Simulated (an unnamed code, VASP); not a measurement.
**One calculation of BeSnSb2, two programs**

File POSCAR:

```
BeSnSb2
1.0
    4.1834376938      0.0000000000      0.0000000000
   -2.0917188469      3.6229633180      0.0000000000
    0.0000000000      0.0000000000      7.0075712601
Be Sn Sb
1 1 2
Direct
    0.3333333333      0.6666666667     -0.0246232327
    0.6666666667      0.3333333333      0.5259511170
    0.3333333333      0.6666666667      0.3308488409
    0.6666666667      0.3333333333      0.9178232748
```

INCAR.step1

```
ALGO = Normal
EDIFF = 1E-4
ENCUT = 520
GGA = PE
ISMEAR = -1
LASPH = T
LCHARG = F
LREAL = F
LWAVE = T
NBANDS = 21
NELM = 100
PREC = Accurate
SIGMA = 0.02
```

File INCAR.step2:

```
ALGO = Normal
EDIFF = 1E-6
ENCUT = 520
ISIF = 2
ISMEAR = -1
ISTART = 1
LASPH = T
LCHARG = F
LMIXTAU = T
LREAL = F
LWAVE = F
METAGGA = R2SCAN
NBANDS = 21
NELM = 100
PREC = Accurate
SIGMA = 0.02
```

The input KPOINTS:

```
k-points
0
Gamma
  12 12 4
```

Input for the unnamed code:

```yaml
crystal:
  lattice:
    - [4.1834376938, 0.0, 0.0]
    - [-2.0917188469, 3.622963318, 0.0]
    - [0.0, 0.0, 7.0075712601]
  atoms:
    - { symbol: Be, position: [0.3333333333, 0.6666666667, -0.0246232327] }
    - { symbol: Sn, position: [0.6666666667, 0.3333333333, 0.525951117] }
    - { symbol: Sb, position: [0.3333333333, 0.6666666667, 0.3308488409] }
    - { symbol: Sb, position: [0.6666666667, 0.3333333333, 0.9178232748] }
kpoints:
  mp_grid: { grid: [12, 12, 4] }
  band_path:
    path:
      - [0.0, 0.0, 0.0]
      - [0.5, 0.0, 0.0]
      - [0.3333333333, 0.3333333333, 0.0]
      - [0.0, 0.0, 0.5]
      - [0.5, 0.0, 0.5]
      - [0.3333333333, 0.3333333333, 0.5]
      - [0.0, 0.416667, 0.34375]
    npoints: 1
hamiltonian:
  xc: r2scan
scf:
  occupations: { method: fermi_dirac, width: 0.02 }
  n_extra_bands: 5
output:
  forces: true
  stress: true
  eigenvalues: true
```

Change from the starting cell: hydrostatic strain -2.2%.

Alike in both runs: task single point; functional r2SCAN; k mesh 12 × 12 × 4; occupations fermi-dirac, width 0.02 eV; no spin polarisation.

```csv
,VASP,unnamed code
version,VASP 6.6.1,unnamed code
potentials or method,"VASP PAW PBE potentials, release 64 (Be, Sn_d, Sb)","plane waves, PAW"
plane-wave cutoff (eV),520,500
valence electrons in the cell,26,46
```

VASP gave:

* pressure (GPa): 3.8
* largest component of the traceless stress (GPa): 0.33
* rms of the force components (eV/Å): 0.012

What did the unnamed code give for the same quantities?

Pressure (GPa): 3.7; largest component of the traceless stress (GPa): 0.34; rms of the force components (eV/Å): 0.004.

Atom by atom the forces differ by 0.010 eV/Å (rms over components). The two sets of potentials don't hold the same shells in valence.

Caveats: the PAW data sets were made with another functional, which shifts forces and pressure a little (VASP). Spin-orbit coupling is left out, which matters for the levels of Sb.

Run times:

|  | unnamed code | VASP |
| --- | --- | --- |
| wall time | 25 s | not given |
| run on | 4 threads | 1 core |
| processor | not recorded | Intel Xeon 6975P-C (Granite Rapids) |
| launch command | `dft run input.yaml --threads 4 --pin off --max-ram 3686MiB --backend cpu --events-out ev --progress --plain --runs-dir out` | `mpirun -np 1 vasp_std > vasp.out` |

Each time is that of a single run on a host shared with other jobs, which can slow it. A time includes anything else that the run computed. The unnamed code was a development build.
